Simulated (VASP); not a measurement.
Here is the system:

```
CELL_PARAMETERS angstrom
      2.91807     0.00000     0.00000
      0.00000     2.91807     0.00000
      0.00000     0.00000     2.91807
ATOMIC_POSITIONS crystal
  Zn 0.50000 0.50000 0.50000
  Cu 0.00000 0.00000 0.00000
```

All values below come from r2SCAN meta-GGA, VASP's PBE PAW potentials (set 64) (plane waves; VASP). Numerical set-up: 480 eV cut-off, 12×12×12 Γ-centred mesh, first-order Methfessel-Paxton smearing of 0.10 eV, potentials Zn Cu.

Stress in GPa, positive for a compressed cell; the cube axes lie along x, y and z, and the ions stay on their sites.

| strain | σxx | σyy | σzz |
|---|---|---|---|
| none | 0.76 | 0.76 | 0.76 |
| εxx = -0.5 % | 1.44 | 1.45 | 1.45 |
| εxx = -2.0 % | 3.80 | 3.66 | 3.66 |

Task: Fit C11 and C12 to these rows, and predict the stress for εyy = +3.0 %.

Result: Least squares on Δσ_i = −C11 ε_i − C12 (ε_j + ε_k) over all components shown gives C11 = 151 GPa and C12 = 145 GPa, and so σxx, σyy, σzz = -3.58, -3.77, -3.58 GPa. The run gave -2.93, -3.28, -2.93 GPa; the difference holds the non-linear terms and numerical noise. The small C11 − C12 is not settled by these rows: σxx rises less than σyy at -0.5 % but more at -2.0 %, and in a metal such a small difference is sensitive to k-mesh and smearing.

Left out are shears, moved atoms, failed runs and, from the fit, strains over 2.5 %.

The compound is CuZn in the CsCl type structure. The electron count is odd and the run is not spin-polarised, which forces a metal.
